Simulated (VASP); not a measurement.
# YInAu (P1) in VASP: notebook, part 2 of 2

VASP 6.6.1. The steps go on from the part before.

### 3 Single point, PBE

INCAR

```
SYSTEM = YInAu
  ALGO = Fast
  EDIFF = 1E-6
  ENCUT = 520
  GGA = PE
  ISIF = 2
  ISMEAR = -1
  LASPH = .TRUE.
  LCHARG = .FALSE.
  LREAL = .FALSE.
  LWAVE = .FALSE.
  NBANDS = 44
  NELM = 100
  PREC = Accurate
  SIGMA = 0.05
```

KPOINTS

```
k-points
0
G
  4 4 2
  0 0 0
```

POSCAR

```
YInAu
1.0
    2.2222550000      4.0071470000     -0.1624460000
   -2.3529830000      4.0826230000     -0.1897170000
    0.0433730000     -0.3233750000      7.4616800000
In Y Au
2 2 2
Direct
    0.6281275896      0.7016967770      0.4789825645
    0.3579475604      0.2645604060      0.9934840084
    0.9819712907      0.9792351267      0.2563344795
    0.9516937314      0.0335697940      0.7482535569
    0.6615134456      0.6383641831      0.0303762358
    0.3477922520      0.3666149725      0.5784411222
```

Potentials or basis: VASP PAW PBE potentials, release 64 (In_d, Y_sv, Au).

Command:

```
> cat potpaw_PBE.64/In_d/POTCAR potpaw_PBE.64/Y_sv/POTCAR potpaw_PBE.64/Au/POTCAR > POTCAR
> mpirun -np 1 vasp_std > vasp.out
```

OUTCAR:

```text
SYSTEM = YInAu
   EDIFF = 1E-6
   ENCUT = 520
   GGA = PE
   ISIF = 2
   ISMEAR = -1
   LASPH = .TRUE.
   LREAL = .FALSE.
   NELM = 100
   PREC = Accurate

 ion  position               nearest neighbor table
   1  0.628  0.702  0.479-   6 2.67   6 2.76   6 2.90   3 2.98   3 3.17   4 3.19   3 3.28   5 3.35
                             4 3.39   4 3.46
   2  0.358  0.265  0.993-   5 2.56   5 2.74   5 2.76   4 3.04   4 3.05   3 3.08   6 3.17   3 3.41
                             3 3.45   4 3.69
   3  0.982  0.979  0.256-   1 2.98   5 3.04   2 3.08   1 3.17   5 3.21   5 3.23   1 3.28   2 3.41
                             2 3.45   6 3.52   6 3.54   4 3.67   6 3.72   4 3.81
[... 1153 lines left out ...]
  Total        7.8346594      6.7212883      3.1882405      1.3658886      2.6708790      1.0394423
  in kB       91.1007130     78.1545349     37.0725737     15.8824301     31.0567402     12.0865415
  external PRESSURE =      68.7759405 kB  Pullay stress =       0.0000000 kB

 VOLUME and BASIS-vectors are now :
 -----------------------------------------------------------------------------
  energy-cutoff  :      520.00
  volume of cell :      137.79
      direct lattice vectors                 reciprocal lattice vectors
     2.222255000  4.007147000 -0.162446000     0.220643667  0.127362887  0.004237115
    -2.352983000  4.082623000 -0.189717000    -0.216620369  0.120394344  0.006476825
     0.043373000 -0.323375000  7.461680000    -0.000704116  0.005833867  0.134274998

 POSITION                                       TOTAL-FORCE (eV/Angst)
 -----------------------------------------------------------------------------------
     -0.23445      5.22687      3.33885         0.802944      0.550754      0.021482
      0.21603      2.19318      7.30472        -1.899479      0.635989     -0.081325
     -0.11082      7.84986      1.56739        -0.195184      0.211320     -0.260840
      2.06837      3.70866      5.42226         1.400786      0.760094      0.667745
     -0.03069      5.24716     -0.00191         0.956554     -0.632044      0.490759
     -0.06467      2.70335      4.19009        -1.065621     -1.526113     -0.837821
 -----------------------------------------------------------------------------------
    total drift:                               -0.000156      0.000584      0.000756

  FREE ENERGIE OF THE ION-ELECTRON SYSTEM (eV)
  ---------------------------------------------------
  free  energy   TOTEN  =       -27.4764889032 eV

  energy  without entropy=      -27.4164830567  energy(sigma->0) =      -27.44648598
```

OSZICAR:

```text
N       E                     dE             d eps       ncg     rms          rms(c)
DAV:   1     0.718012290947E+03    0.71801E+03   -0.32933E+04  1760   0.188E+03
DAV:   2     0.574290984419E+02   -0.66058E+03   -0.63800E+03  1784   0.507E+02
DAV:   3    -0.225459910988E+02   -0.79975E+02   -0.77052E+02  2224   0.167E+02
[... 31 lines left out ...]
RMM:  35    -0.274764845916E+02   -0.18428E-05   -0.20141E-05  1405   0.719E-03    0.152E-02
RMM:  36    -0.274764860375E+02   -0.14458E-05   -0.15941E-05  1278   0.630E-03    0.159E-02
RMM:  37    -0.274764872010E+02   -0.11636E-05   -0.13230E-05  1471   0.602E-03    0.149E-02
RMM:  38    -0.274764881019E+02   -0.90090E-06   -0.10542E-05  1565   0.565E-03    0.137E-02
RMM:  39    -0.274764889032E+02   -0.80130E-06   -0.90284E-06  1507   0.546E-03
   1 F= -.27476489E+02 E0= -.27446486E+02  d E =-.600058E-01
```

Run time: 6.4 min. Hardware: 1 thread of Intel Xeon Platinum 8488C (Sapphire Rapids), shared host; peak memory 0.33 GiB.

Results:

```
Free energy            : -27.4765 eV
Pressure               : 6.9 GPa
Largest force          : 2.041 eV/Å
Band gap on the k mesh : none (metal or under the smearing width)
```

Forces on the atoms (eV/Å):
```
In   0.803  0.551  0.021
In  -1.899  0.636 -0.081
Y   -0.195  0.211 -0.261
Y    1.401  0.760  0.668
Au   0.957 -0.632  0.491
Au  -1.066 -1.526 -0.838
```

Caveat: the k mesh is coarse (spacing up to 0.42 Å⁻¹), so the values aren't converged; forces of over 1 eV/Å show positions far from the minimum, so gaps and moduli don't describe the material at rest. The run has no spin-orbit coupling, so splittings on Au are missing.

### 4 Single point, PBE

INCAR

```
SYSTEM = YInAu
PREC     = Accurate       ! precision mode
ENCUT    = 520            ! plane-wave cutoff, eV
EDIFF    = 1E-7           ! SCF threshold, eV
ISMEAR   = -1             ! smearing method
SIGMA    = 0.05           ! smearing width, eV
LREAL    = .FALSE.        ! projectors in reciprocal space
LASPH    = .TRUE.         ! aspherical terms in the spheres
NELM     = 100            ! most SCF steps
ALGO     = Fast           ! electronic algorithm
ISIF     = 2              ! what is computed and relaxed
LWAVE    = .FALSE.        ! write WAVECAR
LCHARG   = .FALSE.        ! write CHGCAR
GGA      = PE             ! functional
NBANDS   = 44             ! bands
```

KPOINTS

```
regular mesh
0
G
  4 4 2
  0 0 0
```

POSCAR

```
YInAu
1.0
    2.2222550000      4.0071470000     -0.1624460000
   -2.3529830000      4.0826230000     -0.1897170000
    0.0433730000     -0.3233750000      7.4616800000
In Y Au
2 2 2
Direct
    0.6299999537      0.6957551640      0.4803570449
    0.3530250555      0.2789439873      0.9962595454
    0.9784425779      0.9814912269      0.2439826760
    0.9714048549      0.0220688177      0.7509569779
    0.6719095535      0.6375110339      0.0275115926
    0.3399169538      0.3646284034      0.5737966994
```

Command:

```
> cat potpaw_PBE.64/In_d/POTCAR potpaw_PBE.64/Y_sv/POTCAR potpaw_PBE.64/Au/POTCAR > POTCAR
> mpirun -np 1 vasp_std > vasp.out
```

Wall time 8.4 min (1 thread of Intel Xeon Platinum 8488C (Sapphire Rapids), shared host); peak memory 0.33 GiB.

Results (log left out):

```yaml
Free_energy: -27.7339 eV
Pressure: 6.1 GPa
Largest_force: 1.408 eV/Å
Band_gap_on_the_k_mesh: none (metal or under the smearing width)
```

Forces in eV/Å, atoms in the order of the input:
```
In   0.612  0.530 -0.083
In  -1.269  0.529 -0.304
Y    0.046  0.453  0.287
Y    0.680  0.279  0.358
Au   0.350 -0.627  0.310
Au  -0.420 -1.164 -0.569
```

Stress tensor (GPa, compression positive):
```
7.93 1.72 0.55
1.72 7.42 3.45
0.55 3.45 2.91
```

Levels at points of the mesh, in eV from the Fermi level:
```tsv
k point	band 32	band 33	band 34	band 35	band 36	band 37	band 38	band 39
(0.00, 0.00, 0.00)	-0.61	-0.22	0.32	1.31	1.57	1.70	2.17	2.27
(0.50, 0.00, 0.00)	-2.58	-1.33	-1.21	-0.40	-0.36	0.47	1.53	2.51
(0.00, 0.50, 0.00)	-2.94	-1.30	-1.10	-0.64	-0.08	0.73	1.80	2.69
(0.50, 0.50, 0.00)	-2.91	-1.11	-0.89	-0.69	-0.07	0.50	1.72	2.46
(0.00, 0.00, 0.50)	-0.66	0.23	0.25	0.54	0.75	1.90	1.92	1.92
(0.50, 0.00, 0.50)	-3.58	-1.08	-0.74	-0.17	0.06	1.12	1.26	2.67
(0.00, 0.50, 0.50)	-3.76	-0.92	-0.58	-0.07	0.04	1.27	1.44	2.70
(0.50, 0.50, 0.50)	-3.85	-0.83	-0.52	-0.24	0.45	0.70	1.50	2.73
```

Caveat: the k mesh is coarse (spacing up to 0.42 Å⁻¹), so the values aren't converged; forces of over 1 eV/Å show positions far from the minimum, so gaps and moduli don't describe the material at rest. The run has no spin-orbit coupling, so splittings on Au are missing.
